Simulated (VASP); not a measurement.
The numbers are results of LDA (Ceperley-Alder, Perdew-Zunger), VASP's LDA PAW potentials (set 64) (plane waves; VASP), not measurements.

The input files of a VASP run:

**KPOINTS**
```
K-points
0
Gamma
11 11 11
0 0 0
```

### INCAR
```
! general
SYSTEM  = ZnSiP2
PREC    = Accurate
ENCUT   = 400
LREAL   = .False.
LASPH   = .True.
NBANDS  = 93

! electronic loop
EDIFF   = 1E-7
NELM    = 100
ALGO    = Normal
LMAXMIX = 4

! smearing
ISMEAR  = 0
SIGMA   = 0.01

! output
LWAVE   = .False.
LCHARG  = .False.
NEDOS   = 1001

! other
LOPTICS = .True.
CSHIFT  = 0.1
```

File POSCAR:
```
ZnSiP2
1.0
 -2.6563377024   2.6563377024   5.1809006525
  2.6563377024  -2.6563377024   5.1809006525
  2.6563377024   2.6563377024  -5.1809006525
Zn Si P
2 2 4
Cart
  2.6563377024   2.6563377024   5.1809006525
  0.0000000000   2.6563377024   2.5904503263
  2.6563377024   2.6563377024   0.0000000000
  2.6563377024   0.0000000000   2.5904503263
  1.2570522163   1.3281688512   6.4761258156
  1.3281688512  -1.2570522163   3.8856754894
  1.3992854861   1.3281688512   1.2952251631
  1.3281688512   3.9133899187  -1.2952251631
```

POTCAR, in this order: Zn Si P (LDA.64 set). Program: vasp_std.

Problem. What will the output report for the number of irreducible k-points (NKPTS), largest plane-wave count, number of space-group operations, FFT grid (NGX, NGY, NGZ)?

Solution. 
| Property | Result |
|---|---|
| number of irreducible k-points (NKPTS) | 126 |
| largest plane-wave count | 2689 |
| number of space-group operations | 8 |
| FFT grid (NGX, NGY, NGZ) | 42 × 42 × 42 |

The compound is ZnSiP2 in the chalcopyrite structure. It was relaxed first.
